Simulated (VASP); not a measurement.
# EuN (Fm-3m) in VASP: notebook, part 2 of 2

VASP 6.6.1. The steps go on from the part before.

## (3) Single point, LDA+U, collinear spin

The input, INCAR:

```
ALGO     = Normal         # electronic algorithm
EDIFF    = 1E-6           # SCF threshold, eV
ENCUT    = 600            # plane-wave cutoff, eV
GGA      = CA             # functional
GGA_COMPAT= False        
ISIF     = 2              # what is computed and relaxed
ISMEAR   = 0              # smearing method
ISPIN    = 2              # spin polarisation
LASPH    = True           # aspherical terms in the spheres
LCHARG   = True           # write CHGCAR
LDAU     = True           # DFT+U
LDAUJ    = 0 0          
LDAUL    = 3 -1           # shell
LDAUPRINT= 1            
LDAUTYPE = 2            
LDAUU    = 5 0            # U, eV
LELF     = True           # ELF
LMAXMIX  = 6              # l up to which the mixer works
LORBIT   = 11             # projections on sites
LREAL    = False          # projectors in reciprocal space
LVHAR    = True         
LWAVE    = False          # write WAVECAR
MAGMOM   = 6.76 -0.4      # initial moments
NBANDS   = 22             # bands
NELM     = 200            # most SCF steps
NUPDOWN  = 6.0            # fixed moment
PREC     = Accurate       # precision mode
SIGMA    = 0.05           # smearing width, eV
```

The input, KPOINTS:

```
k-points
0
Gamma
  7 7 7
```

The input, POSCAR:

```
EuN
1.0
    0.0000000000      2.5069990500      2.5069990500
    2.5069990500      0.0000000000      2.5069990500
    2.5069990500      2.5069990500      0.0000000000
Eu N
1 1
Direct
    0.5000000000      0.5000000000      0.5000000000
    0.0000000000      0.0000000000      0.0000000000
```

Potentials or basis: VASP PAW PBE potentials, release 64 (Eu, N).

On the command line:

```sh
cat potpaw_PBE.64/Eu/POTCAR potpaw_PBE.64/N/POTCAR > POTCAR
mpirun -np 1 vasp_std > vasp.out
```

OUTCAR:

```text
EDIFF = 1E-6
   ENCUT = 600
   GGA = CA
   ISIF = 2
   ISMEAR = 0
   ISPIN = 2
   LASPH = True
   LORBIT = 11
   LREAL = False
   NELM = 200
   NUPDOWN = 6.0
   PREC = Accurate

 ion  position               nearest neighbor table
   1  0.500  0.500  0.500-   2 2.51   2 2.51   2 2.51   2 2.51   2 2.51   2 2.51
   2  0.000  0.000  0.000-   1 2.51   1 2.51   1 2.51   1 2.51   1 2.51   1 2.51

  LATTYP: Found a face centered cubic cell.
 ALAT       =     5.0139981000

  Lattice vectors:

 A1 = (   0.0000000000,   2.5069990500,   2.5069990500)
 A2 = (   2.5069990500,   0.0000000000,   2.5069990500)
 A3 = (   2.5069990500,   2.5069990500,   0.0000000000)

Analysis of symmetry for initial positions (statically):
=====================================================================
 Subroutine PRICEL returns:
 Original cell was already a primitive cell.

 Routine SETGRP: Setting up the symmetry group for a
 face centered cubic supercell.

 Subroutine GETGRP returns: Found 48 space group operations
 (whereof 48 operations were pure point group operations)
 out of a pool of 48 trial point group operations.

The static configuration has the point symmetry O_h .

Analysis of symmetry for dynamics (positions and initial velocities):
=====================================================================
 Subroutine PRICEL returns:
 Original cell was already a primitive cell.

 Routine SETGRP: Setting up the symmetry group for a
 face centered cubic supercell.

 Subroutine GETGRP returns: Found 48 space group operations
 (whereof 48 operations were pure point group operations)
 out of a pool of 48 trial point group operations.

The dynamic configuration has the point symmetry O_h .

Analysis of structural, dynamic, and magnetic symmetry:
=====================================================================
 Subroutine PRICEL returns:
 Original cell was already a primitive cell.

 Routine SETGRP: Setting up the symmetry group for a
 face centered cubic supercell.

 Subroutine GETGRP returns: Found 48 space group operations
 (whereof 48 operations were pure point group operations)
 out of a pool of 48 trial point group operations.

The overall configuration has the point symmetry O_h .

[... 163 lines left out ...]
  o =  0.0029  v =  0.0000  0.0000  0.0000  0.0000  0.0000  0.0000  0.0000 -0.6122 -0.0000  0.7903 -0.0000 -0.0194  0.0002 -0.0150      0.0000  0.0000  0.0000  0.0000  0.0000  0.0000  0.0000  0.0000  0.0000  0.0000  0.0000  0.0000  0.0000  0.0000
  o =  0.0029  v =  0.0000  0.0000  0.0000  0.0000  0.0000  0.0000  0.0000  0.0150 -0.0000 -0.0194 -0.0000 -0.7903 -0.0000 -0.6122      0.0000  0.0000  0.0000  0.0000  0.0000  0.0000  0.0000  0.0000  0.0000  0.0000  0.0000  0.0000  0.0000  0.0000
  o =  0.0095  v =  0.0000  0.0000  0.0000  0.0000  0.0000  0.0000  0.0000 -0.7905  0.0000 -0.6123  0.0024  0.0052  0.0000 -0.0067      0.0000  0.0000  0.0000  0.0000  0.0000  0.0000  0.0000  0.0000  0.0000  0.0000  0.0000  0.0000  0.0000  0.0000
  o =  0.0095  v =  0.0000  0.0000  0.0000  0.0000  0.0000  0.0000  0.0000  0.0067 -0.0000  0.0052  0.0002  0.6124  0.0000 -0.7905      0.0000  0.0000  0.0000  0.0000  0.0000  0.0000  0.0000  0.0000  0.0000  0.0000  0.0000  0.0000  0.0000  0.0000
  o =  0.0095  v =  0.0000  0.0000  0.0000  0.0000  0.0000  0.0000  0.0000  0.0019  0.0000  0.0015  1.0000 -0.0002  0.0000  0.0002      0.0000  0.0000  0.0000  0.0000  0.0000  0.0000  0.0000  0.0000  0.0000  0.0000  0.0000  0.0000  0.0000  0.0000
  o =  0.8425  v =  0.0019 -0.0000  0.0015  0.1510 -0.6053  0.0000  0.7815  0.0000  0.0000  0.0000  0.0000  0.0000  0.0000  0.0000      0.0000  0.0000  0.0000  0.0000  0.0000  0.0000  0.0000  0.0000  0.0000  0.0000  0.0000  0.0000  0.0000  0.0000
  o =  0.8425  v =  0.7906 -0.0000  0.6124 -0.0056  0.0010 -0.0000 -0.0012  0.0000  0.0000  0.0000  0.0000  0.0000  0.0000  0.0000      0.0000  0.0000  0.0000  0.0000  0.0000  0.0000  0.0000  0.0000  0.0000  0.0000  0.0000  0.0000  0.0000  0.0000
  o =  0.8425  v =  0.0042  0.0000  0.0032  0.9885  0.0925  0.0000 -0.1194  0.0000  0.0000  0.0000  0.0000  0.0000  0.0000  0.0000      0.0000  0.0000  0.0000  0.0000  0.0000  0.0000  0.0000  0.0000  0.0000  0.0000  0.0000  0.0000  0.0000  0.0000
  o =  0.9703  v =  0.6124  0.0000 -0.7906 -0.0000 -0.0023 -0.0006 -0.0018  0.0000  0.0000  0.0000  0.0000  0.0000  0.0000  0.0000      0.0000  0.0000  0.0000  0.0000  0.0000  0.0000  0.0000  0.0000  0.0000  0.0000  0.0000  0.0000  0.0000  0.0000
  o =  0.9703  v =  0.0000  0.0000 -0.0000  0.0000  0.1475 -0.9824  0.1143  0.0000  0.0000  0.0000  0.0000  0.0000  0.0000  0.0000      0.0000  0.0000  0.0000  0.0000  0.0000  0.0000  0.0000  0.0000  0.0000  0.0000  0.0000  0.0000  0.0000  0.0000
  o =  0.9703  v = -0.0019  0.0000  0.0024  0.0000 -0.7767 -0.1866 -0.6016  0.0000  0.0000  0.0000  0.0000  0.0000  0.0000  0.0000      0.0000  0.0000  0.0000  0.0000  0.0000  0.0000  0.0000  0.0000  0.0000  0.0000  0.0000  0.0000  0.0000  0.0000
  o =  0.9733  v =  0.0000 -1.0000 -0.0000  0.0000 -0.0000 -0.0000 -0.0000  0.0000  0.0000  0.0000  0.0000  0.0000  0.0000  0.0000      0.0000  0.0000  0.0000  0.0000  0.0000  0.0000  0.0000  0.0000  0.0000  0.0000  0.0000  0.0000  0.0000  0.0000

 number of electron      22.0000002 magnetization       6.0000138

 Free energy of the ion-electron system (eV)
  ---------------------------------------------------
  ext. energy  EPLUGINS =         0.00000000
  ---------------------------------------------------
  free energy    TOTEN  =       -21.37645273 eV

  energy without entropy =      -21.37410521  energy(sigma->0) =      -21.37527897

 E-fermi :   2.9455     XC(G=0): -11.8233

 val. band max:        2.6739008252   @ k =   0.4286   0.4286   0.0000
 cond. band min:       2.7603998595   @ k =  -0.4286   0.4286   0.0000
 fundamental gap:      0.0864990343
 Fermi energy:         2.7563213339

 spin component 1

 k-point     1 :       0.0000    0.0000    0.0000
  band No.  band energies     occupation
      1     -36.4877      1.00000
      2     -14.8384      1.00000
      3     -14.8384      1.00000
      4     -14.8384      1.00000
      5      -9.0827      1.00000
      6       1.4278      1.00000
[... 489 lines left out ...]
     21      15.3361      0.00000
     22      16.9195      0.00000
 Fermi energy:         2.9454988715

 spin component 2

 k-point     1 :       0.0000    0.0000    0.0000
  band No.  band energies     occupation
      1     -33.8888      1.00000
      2     -12.8546      1.00000
      3     -12.8546      1.00000
      4     -12.8546      1.00000
      5      -9.5435      1.00000
      6       2.6621      1.00000
[... 489 lines left out ...]
     21      15.9455      0.00000
     22      17.9803      0.00000

------------------------ aborting loop because EDIFF is reached ----------------------------------------

  FORCE on cell =-STRESS in cart. coord.  units (eV):
  Direction    XX          YY          ZZ          XY          YZ          ZX
  --------------------------------------------------------------------------------------
  -------------------------------------------------------------------------------------
  Total       -0.1986258     -0.1986258     -0.1986258      0.0000000     -0.0000000     -0.0000000
  in kB      -10.0984254    -10.0984254    -10.0984254      0.0000000     -0.0000000     -0.0000000
  external PRESSURE =     -10.0984254 kB  Pullay stress =       0.0000000 kB

 VOLUME and BASIS-vectors are now :
 -----------------------------------------------------------------------------
  energy-cutoff  :      600.00
  volume of cell :       31.51
      direct lattice vectors                 reciprocal lattice vectors
     0.000000000  2.506999050  2.506999050    -0.199441639  0.199441639  0.199441639
     2.506999050  0.000000000  2.506999050     0.199441639 -0.199441639  0.199441639
     2.506999050  2.506999050  0.000000000     0.199441639  0.199441639 -0.199441639

 POSITION                                       TOTAL-FORCE (eV/Angst)
 -----------------------------------------------------------------------------------
      2.50700      2.50700      2.50700        -0.000000      0.000000      0.000000
      0.00000      0.00000      0.00000         0.000000     -0.000000     -0.000000
 -----------------------------------------------------------------------------------
    total drift:                                0.000000      0.000000      0.000000

  FREE ENERGIE OF THE ION-ELECTRON SYSTEM (eV)
  ---------------------------------------------------
  free  energy   TOTEN  =       -21.3764527289 eV

  energy  without entropy=      -21.3741052115  energy(sigma->0) =      -21.37527897

 total charge

# of ion       s       p       d       f       tot
--------------------------------------------------
    1        2.046   5.737   0.520   6.439  14.743
    2        1.246   2.327   0.000   0.000   3.573
--------------------------------------------------
tot          3.293   8.064   0.520   6.439  18.316

 magnetization (x)

# of ion       s       p       d       f       tot
--------------------------------------------------
    1       -0.006  -0.095   0.053   6.367   6.319
    2       -0.018  -0.370   0.000   0.000  -0.389
--------------------------------------------------
tot         -0.025  -0.466   0.053   6.367   5.930
```

Wall time 51 s (1 thread of Intel Xeon (Emerald Rapids), shared host); peak memory 0.18 GiB.

What came out:

- Free energy: -21.3765 eV
- Pressure: -1.0 GPa
- Net moment: 6.00 μB per cell
- Site moments: Eu +6.32; N -0.39 μB
- Valence electrons inside the program's atomic spheres: Eu 14.74; N 3.57

Eigenvalues of the final occupation matrices:
```csv
site,spin,trace,eigenvalues
site 1 f,1,6.41,0.84 0.84 0.84 0.97 0.97 0.97 0.97
site 1 f,2,0.04,0.00 0.00 0.00 0.00 0.01 0.01 0.01
```

Caveat: the PAW data sets were made with another functional, which shifts forces and pressure a little; spin-orbit coupling is left out, which moves the levels of the heavy elements; the total moment is fixed, so each spin has its own Fermi level and the state may be an excited one; a cell with one magnetic atom can't hold antiferromagnetic order, which such compounds often take.
